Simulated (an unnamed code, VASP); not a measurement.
NbTe2: VASP beside the unnamed code

Contents of INCAR:

```
ALGO = Fast
DIPOL = 0.5 0.5 0.500
EDIFF = 1E-7
ENCUT = 520
GGA = PE
IDIPOL = 3
ISIF = 2
ISMEAR = 0
IVDW = 12
LASPH = True
LCHARG = False
LDIPOL = True
LREAL = False
LWAVE = False
NBANDS = 20
NELM = 60
PREC = Accurate
SIGMA = 0.1
```

The input KPOINTS:

```
k-points
0
Gamma
  15 15 1
```

File POSCAR:

```
NbTe2
1.0
    3.5940000000      0.0000000000      0.0000000000
   -1.7970000000      3.1124953012      0.0000000000
    0.0000000000      0.0000000000     32.0000000000
Nb Te
1 2
Direct
    0.0000000000      0.0000000000      0.5000000000
    0.3333333333      0.6666666667      0.5525468750
    0.6666666667      0.3333333333      0.4474531250
```

Input for the unnamed code:

```yaml
crystal:
  lattice:
    - [3.594, 0.0, 0.0]
    - [-1.797, 3.1124953012, 0.0]
    - [0.0, 0.0, 32.0]
  atoms:
    - { symbol: Nb, position: [0.0, 0.0, 0.5] }
    - { symbol: Te, position: [0.3333333333, 0.6666666667, 0.552546875] }
    - { symbol: Te, position: [0.6666666667, 0.3333333333, 0.447453125] }
  periodic: [true, true, false]
basis:
  ecutwfc: 420
kpoints:
  mp_grid: { grid: [15, 15, 1] }
hamiltonian:
  xc: pbe
  dispersion: d3bj
scf:
  occupations: { method: gaussian, width: 0.1 }
output:
  forces: true
  stress: true
  eigenvalues: true
```

Alike in both runs: task single point; functional PBE; dispersion D3(BJ); k mesh 15 × 15 × 1; occupations gaussian, width 0.1 eV; no spin polarisation.

|  | VASP | unnamed code |
| --- | --- | --- |
| version | VASP 6.6.1 | unnamed code |
| potentials or method | VASP PAW PBE potentials, release 64 (Nb_sv, Te) | scalar-relativistic, plane waves, PAW |
| plane-wave cutoff (eV) | 520 | 420 |
| valence electrons in the cell | 25 | 45 |

The unnamed code gave:

| Property | Result |
| --- | --- |
| gap on the k mesh at the Fermi level (eV) | none |
| rms of the force components (eV/Å) | 1.208 |
| work function, face that differs most (eV) | 4.59 |

Question: Which values does VASP return?

Answer: gap on the k mesh at the Fermi level (eV): none; rms of the force components (eV/Å): 1.204; work function, face that differs most (eV): 4.59.

Atom by atom the forces differ by 0.004 eV/Å (rms over components). A gap of «none» marks a metal or a gap that the smearing closes. The two sets of potentials don't hold the same shells in valence.

Spin-orbit coupling is left out, which matters for the levels of Te.

Cost of the runs:

|  | VASP | unnamed code |
| --- | --- | --- |
| wall time | not given | 16 s |
| run on | 1 core | 1 thread |
| processor | AMD EPYC 7R13 (Zen 3) | Arm Neoverse V1 |
| launch command | `mpirun -np 1 vasp_std > vasp.out` | `dft run input.yaml --threads 1 --pin off --max-ram 3072MiB --backend cpu --events-out ev --progress --plain --runs-dir out` |

Each time is that of a single run on a host shared with other jobs, which can slow it. A run may also have computed things that aren't shown. The unnamed code was a development build. These times show the scale of the cost.
